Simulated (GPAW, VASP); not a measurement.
An input for GPAW (PBE, GPAW PAW datasets PBE (gpaw-data 1.0.1)):

```
from ase import Atoms
from ase.units import GPa
from gpaw import GPAW

atoms = Atoms(['Li'],
              cell=[[-1.745000, 1.745000, 1.745000],
                    [1.745000, -1.745000, 1.745000],
                    [1.745000, 1.745000, -1.745000]],
              scaled_positions=[[0.000000, 0.000000, 0.000000]],
              pbc=True)

calc = GPAW(mode={'name': 'pw', 'ecut': 600},
            xc='PBE',
            kpts=(11, 11, 11),
            occupations={'name': 'methfessel-paxton', 'width': 0.136, 'order': 0},
            nbands=-5,
            convergence={'density': 1e-05},
            symmetry={'symmorphic': False, 'tolerance': 0.0005},
            maxiter=120)

atoms.calc = calc

energy = atoms.get_potential_energy()
print('Energy (eV):', round(energy, 6))
forces = atoms.get_forces()
print('Forces (eV/Ang):')
print(forces.round(5))
stress = atoms.get_stress()
print('Stress (GPa, Voigt):', (stress / GPa).round(4))
```

Question: Write the VASP files for the same calculation.

Answer: One set of files that does it:

### INCAR
```
! general
SYSTEM  =  Li
PREC    =  Accurate
ENCUT   =  400
LREAL   =  F
LASPH   =  T

! electronic loop
EDIFF   =  1E-6
NELM    =  100
ALGO    =  Normal

! smearing
ISMEAR  =  0
SIGMA   =  0.136

! functional
GGA     =  PE

! ions
ISIF    =  2

! output
LWAVE   =  F
LCHARG  =  F
```

**POSCAR**
```
Li
1
   -1.7450000000     1.7450000000     1.7450000000
    1.7450000000    -1.7450000000     1.7450000000
    1.7450000000     1.7450000000    -1.7450000000
Li
1
Direct
  0.0000000000   0.0000000000   0.0000000000
```

### KPOINTS
```
Automatic mesh
0
Gamma
11 11 11
0 0 0
```

POTCAR, in this order: Li_sv (PBE.64 set). Program: vasp_std.

Both are inputs of real runs that ended normally. What can't carry over is the choice of potentials or basis and its cut-off, and each code's defaults. Li_sv keeps the 1s electrons in the valence, and 400 eV is too low a cut-off for it: the stress from these VASP files has a large Pulay error. Raise ENCUT where the stress matters.

The structure is a typed Li crystal (Im-3m). The cell was not relaxed at this level, and it may have been scaled.
